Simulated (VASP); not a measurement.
OSZICAR of a VASP run on Tm (atoms displaced from the P6_3/mmc structure):

### OSZICAR
```
       N       E                     dE             d eps       ncg     rms          rms(c)
DAV:   1     0.270751597874E+03    0.27075E+03   -0.12750E+04 15172   0.364E+03
DAV:   2     0.393378158482E+02   -0.23141E+03   -0.22226E+03 13491   0.436E+02
DAV:   3     0.116899464306E+01   -0.38169E+02   -0.37022E+02 15757   0.132E+02
DAV:   4    -0.691328448574E+01   -0.80823E+01   -0.79703E+01 22242   0.507E+01
DAV:   5    -0.741455695171E+01   -0.50127E+00   -0.48918E+00 18592   0.175E+01    0.291E+01
DAV:   6    -0.761212729894E+01   -0.19757E+00   -0.64817E-01 19466   0.929E+00    0.151E+01
DAV:   7    -0.106482625847E+02   -0.30361E+01   -0.55264E+00 12941   0.393E+01    0.497E+01
DAV:   8    -0.827606354862E+01    0.23722E+01   -0.99234E-01 13336   0.247E+01    0.254E+01
DAV:   9    -0.792105982554E+01    0.35500E+00   -0.28071E+00 15280   0.295E+01    0.436E+00
DAV:  10    -0.801145518344E+01   -0.90395E-01   -0.44240E-01 17887   0.904E+00    0.263E+00
DAV:  11    -0.797933415506E+01    0.32121E-01   -0.47032E-02 20788   0.439E+00    0.216E+00
DAV:  12    -0.790781923300E+01    0.71515E-01   -0.22082E-01 18109   0.806E+00    0.225E+00
DAV:  13    -0.792549619980E+01   -0.17677E-01   -0.32287E-01 19185   0.468E+00    0.199E+00
DAV:  14    -0.790979998917E+01    0.15696E-01   -0.39221E-02 17593   0.535E+00    0.114E+00
DAV:  15    -0.789792103482E+01    0.11879E-01   -0.50761E-02 18523   0.394E+00    0.594E-01
DAV:  16    -0.789518727553E+01    0.27338E-02   -0.21437E-02 18778   0.283E+00    0.141E+00
DAV:  17    -0.789313406053E+01    0.20532E-02   -0.53112E-03 18838   0.231E+00    0.554E-01
DAV:  18    -0.789308358803E+01    0.50473E-04   -0.41500E-03 20575   0.163E+00    0.344E-01
DAV:  19    -0.789337927770E+01   -0.29569E-03   -0.30153E-03 20558   0.149E+00    0.324E-01
DAV:  20    -0.789321944486E+01    0.15983E-03   -0.57451E-04 20897   0.801E-01    0.285E-01
DAV:  21    -0.789319753423E+01    0.21911E-04   -0.77973E-04 21418   0.612E-01    0.216E-01
DAV:  22    -0.789318859520E+01    0.89390E-05   -0.55589E-04 21505   0.561E-01    0.162E-01
DAV:  23    -0.789309269802E+01    0.95897E-04   -0.33914E-04 21638   0.566E-01    0.129E-01
DAV:  24    -0.789294673538E+01    0.14596E-03   -0.13253E-04 18932   0.714E-01    0.856E-02
DAV:  25    -0.789308113207E+01   -0.13440E-03   -0.14028E-03 19373   0.662E-01    0.927E-02
DAV:  26    -0.789315246240E+01   -0.71330E-04   -0.15653E-04 19174   0.583E-01    0.817E-02
DAV:  27    -0.789317517718E+01   -0.22715E-04   -0.10544E-04 20089   0.330E-01    0.770E-02
DAV:  28    -0.789320190399E+01   -0.26727E-04   -0.51035E-05 16260   0.146E-01    0.747E-02
DAV:  29    -0.789319157290E+01    0.10331E-04   -0.19164E-05 18632   0.335E-02    0.730E-02
DAV:  30    -0.789319057158E+01    0.10013E-05   -0.34862E-06  7902   0.157E-01    0.724E-02
DAV:  31    -0.789320025065E+01   -0.96791E-05   -0.30373E-06  7131   0.970E-02    0.733E-02
DAV:  32    -0.789319455699E+01    0.56937E-05   -0.26185E-06  8701   0.282E-02    0.720E-02
DAV:  33    -0.789319140523E+01    0.31518E-05   -0.10552E-06  6754   0.198E-02    0.722E-02
DAV:  34    -0.789319858556E+01   -0.71803E-05   -0.71702E-07  6642   0.409E-02    0.740E-02
DAV:  35    -0.789320870072E+01   -0.10115E-04   -0.19575E-06  6642   0.579E-02    0.774E-02
DAV:  36    -0.789322946662E+01   -0.20766E-04   -0.10548E-05  8352   0.143E-01    0.839E-02
DAV:  37    -0.789325369257E+01   -0.24226E-04   -0.32036E-05 10904   0.260E-01    0.780E-02
DAV:  38    -0.789329210234E+01   -0.38410E-04   -0.28021E-04 19508   0.671E-01    0.101E-01
DAV:  39    -0.789328921829E+01    0.28840E-05   -0.31974E-05 18890   0.198E-01    0.945E-02
DAV:  40    -0.789328452761E+01    0.46907E-05   -0.35927E-05 11290   0.280E-01    0.570E-02
DAV:  41    -0.789328345223E+01    0.10754E-05   -0.33906E-05 17290   0.259E-01    0.237E-02
DAV:  42    -0.789328461778E+01   -0.11656E-05   -0.94171E-06 15301   0.101E-01    0.253E-02
DAV:  43    -0.789328548484E+01   -0.86706E-06   -0.76791E-06 14107   0.190E-02
   1 F= -.78932855E+01 E0= -.78859283E+01  d E =-.147144E-01  mag=     2.2013
```

Problem. Which electronic solver shows in the log?

Solution. It is blocked Davidson (ALGO = Normal, or the opening steps of other solvers). The INCAR had ALGO = Normal.

Problem. How was spin treated?

Solution. Collinear spin (ISPIN = 2): the summary line carries one mag value, 2.20 μB in the cell of two atoms. This is a ferromagnetic spin moment from plain PBE with the 4f electrons in the valence, without a Hubbard U or spin–orbit coupling, so it shouldn't be read as the moment of real Tm.

Problem. Can the final energy be trusted as converged?

Solution. The electronic cycle converged, which doesn't show that this is the lowest magnetic state: only one starting order was run. It stopped with EDIFF = 1E-6, NELM = 100 (PBE GGA, plane waves, VASP's PBE PAW potentials (set 64)).

The structure is a typed Tm crystal (P6_3/mmc). The cell was not relaxed at this level, atoms are displaced from their ideal sites.
